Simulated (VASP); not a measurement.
A (001) film of ZnS (zinc blende) is held to a substrate: the a axis is strained and b keeps its length, while the normal axis and the ions relax (no surfaces; a periodic cell). The unstrained cell:

```xyz
4
Lattice="3.7882 0.0000 0.0000 0.0000 3.7882 0.0000 0.0000 0.0000 5.3488" Properties=species:S:1:pos:R:3 pbc="T T T"
Zn     0.0000     3.7882     5.3488
Zn     1.8941     1.8941     2.6744
S      1.8941     0.0000     1.3372
S      3.7882     1.8941     4.0116
```

The numbers are results of PBEsol GGA, VASP's PBE PAW potentials (set 64) (plane waves; VASP), not measurements. The films relaxed at 500 eV, and energies and bands are at 400 eV on a 6×6×4 Γ-centred mesh. The normal strain counts from the bulk cell relaxed at the lower cut-off, which is slightly too short, so all normal strains are shifted upwards by about 0.3 points (an artefact: without it, strains of +1 and -1 % would give nearly opposite values); the in-plane axes are slightly too short as well, which lowers the energies of stretched films against compressed ones, so the small energy difference between +1 and -1 % is mostly an artefact too; gaps come from mesh and path in this cell's own zone, into which the crystal's zone is folded, and 0.00 means none. mBJ runs use the same cells.

```csv
strain along a (%),strain along the normal (%),E over the lowest row (meV/atom),"gap, PBEsol (eV)","gap, mBJ (eV)"
-2,…,…,…,…
-1,…,…,…,…
+1,-0.30,0.0,2.04,3.75
+2,-0.89,1.5,2.00,3.71
```

What belongs in the gaps?

- -2, strain along the normal (%): +1.54
- -2, E over the lowest row (meV/atom): 2.1
- -2, gap, PBEsol (eV): 2.02
- -2, gap, mBJ (eV): 3.73
- -1, strain along the normal (%): +0.85
- -1, E over the lowest row (meV/atom): 0.2
- -1, gap, PBEsol (eV): 2.06
- -1, gap, mBJ (eV): 3.77

Runs of the series that failed, ran out of time, didn't relax or are held back are left out.

The compound is ZnS in the zinc blende structure.
